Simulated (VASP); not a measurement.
OSZICAR of a VASP run on MnPt3 (space group Pm-3m):

OSZICAR:
```
       N       E                     dE             d eps       ncg     rms          rms(c)
RMM:   1    -0.343454429747E+02   -0.34345E+02   -0.20779E+04  1080   0.127E+03
RMM:   2     0.199642293001E+02    0.54310E+02   -0.41024E+03  1080   0.338E+02
RMM:   3    -0.194798230815E+01   -0.21912E+02   -0.70884E+02  1080   0.137E+02
RMM:   4    -0.196804226761E+02   -0.17732E+02   -0.15588E+02  1080   0.765E+01
RMM:   5    -0.268122055500E+02   -0.71318E+01   -0.55334E+01  1080   0.430E+01
RMM:   6    -0.291971788686E+02   -0.23850E+01   -0.21794E+01  1080   0.281E+01
RMM:   7    -0.301626962157E+02   -0.96552E+00   -0.92758E+00  1080   0.168E+01
RMM:   8    -0.305826834841E+02   -0.41999E+00   -0.44813E+00  1080   0.112E+01
RMM:   9    -0.308279477595E+02   -0.24526E+00   -0.28131E+00  3326   0.696E+00
RMM:  10    -0.308897172425E+02   -0.61769E-01   -0.42463E-01  3001   0.188E+00
RMM:  11    -0.308953221851E+02   -0.56049E-02   -0.46461E-02  3080   0.770E-01
RMM:  12    -0.308966026495E+02   -0.12805E-02   -0.11853E-02  2956   0.271E-01    0.242E+01
RMM:  13    -0.367789962945E+02   -0.58824E+01   -0.39296E+01  4311   0.440E+01    0.393E+01
RMM:  14    -0.286247837040E+02    0.81542E+01   -0.10451E+01  4296   0.199E+01    0.138E+01
RMM:  15    -0.284719185797E+02    0.15287E+00   -0.10076E+00  4167   0.680E+00    0.689E+00
RMM:  16    -0.287007965536E+02   -0.22888E+00   -0.17725E-01  4008   0.240E+00    0.343E+00
RMM:  17    -0.287040574522E+02   -0.32609E-02   -0.32709E-02  3371   0.101E+00    0.186E+00
RMM:  18    -0.287105320433E+02   -0.64746E-02   -0.18135E-02  2948   0.789E-01    0.573E-01
RMM:  19    -0.287123237297E+02   -0.17917E-02   -0.26506E-03  2463   0.280E-01    0.231E-01
RMM:  20    -0.287124401369E+02   -0.11641E-03   -0.69272E-04  2518   0.122E-01    0.123E-01
RMM:  21    -0.287125010285E+02   -0.60892E-04   -0.42377E-04  2429   0.637E-02    0.478E-02
RMM:  22    -0.287125103159E+02   -0.92873E-05   -0.19415E-04  2400   0.320E-02    0.188E-02
RMM:  23    -0.287125217320E+02   -0.11416E-04   -0.15722E-04  2099   0.183E-02    0.621E-03
RMM:  24    -0.287125303511E+02   -0.86192E-05   -0.85827E-05  1437   0.774E-03    0.265E-03
RMM:  25    -0.287125369711E+02   -0.66200E-05   -0.67798E-05  1189   0.448E-03    0.125E-03
RMM:  26    -0.287125409745E+02   -0.40033E-05   -0.40210E-05   867   0.256E-03    0.546E-04
RMM:  27    -0.287125441275E+02   -0.31530E-05   -0.31173E-05   480   0.166E-03    0.307E-04
RMM:  28    -0.287125460203E+02   -0.18928E-05   -0.18927E-05   228   0.137E-03    0.194E-04
RMM:  29    -0.287125474748E+02   -0.14545E-05   -0.14522E-05   183   0.130E-03    0.119E-04
RMM:  30    -0.287125483749E+02   -0.90007E-06   -0.89830E-06   170   0.126E-03
   1 F= -.28712548E+02 E0= -.28712690E+02  d E =0.426229E-03  mag=     4.2923
```

Which electronic solver shows in the log?

It is RMM-DIIS (ALGO = Fast or VeryFast). The INCAR had ALGO = VeryFast.

How was spin treated?

Collinear spin (ISPIN = 2): the summary line carries one mag value, 4.29 μB in the cell.

Can the final energy be trusted as converged?

Self-consistency was reached. It stopped with EDIFF = 1E-6, NELM = 100 (PBE GGA, plane waves, VASP's PBE PAW potentials (set 64)). The run has a spin-polarised start. Other spin orders were not tried in this run.

The structure comes from a computed database's MnPt3 entry (Pm-3m); how it stands against other phases isn't given here. The cell was not relaxed at this level. The run is one of a series of settings (ALGO = VeryFast against the base run), some of them coarse on purpose.
